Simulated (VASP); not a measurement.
Runs of VASP 6.6.1 on Al32HO48F. The cell holds a slab with vacuum, 82 atoms: a = 9.518 Å, b = 9.518 Å, c = 23.672 Å, α = 90.00°, β = 90.00°, γ = 120.00°. The cell was built by a generator and needn't be a form met in nature.

| task | level | cell | gap on the mesh (eV) | largest force (eV/Å) |
| --- | --- | --- | --- | --- |
| single point | optB86b-vdW | as given | 0.46 | 6.37 |
| single point | r2SCAN+rVV10 | as given | 0.79 | 7.20 |
| single point | RPBE | as given | 0.48 | (a) |
| single point | PBE | as given | 0.50 | 6.43 |
| single point | RPBE+D3(BJ) | as given | 0.48 | 7.22 |
| single point | rev-vdW-DF2 | as given | 0.46 | (b) |
| relaxation of the atoms | PBE+D3(BJ) | atoms relaxed | 0.50 | - |

Alike in all rows: potentials or basis VASP PAW PBE potentials, release 64 (Al, O, F, H); no spin polarisation; k mesh 1 × 1 × 1; cutoff (eV) 400; smearing gaussian 0.05 eV.

Question: Estimate the missing entries.

Answer: (a) 6.25; (b) 6.36.

Caveats: the PAW data sets were made with another functional, which shifts forces and pressure a little (some runs).

A k mesh can miss the band edges.

Time and hardware: 7 timed runs behind this (inputs of 82 atoms) took 2.8 to 61 min of wall time each (median 4.6 min), on one NVIDIA H100 GPU, with one MPI rank of AMD EPYC 7R13 (Zen 3). The hosts and some GPUs were shared with other jobs, which can slow a run.
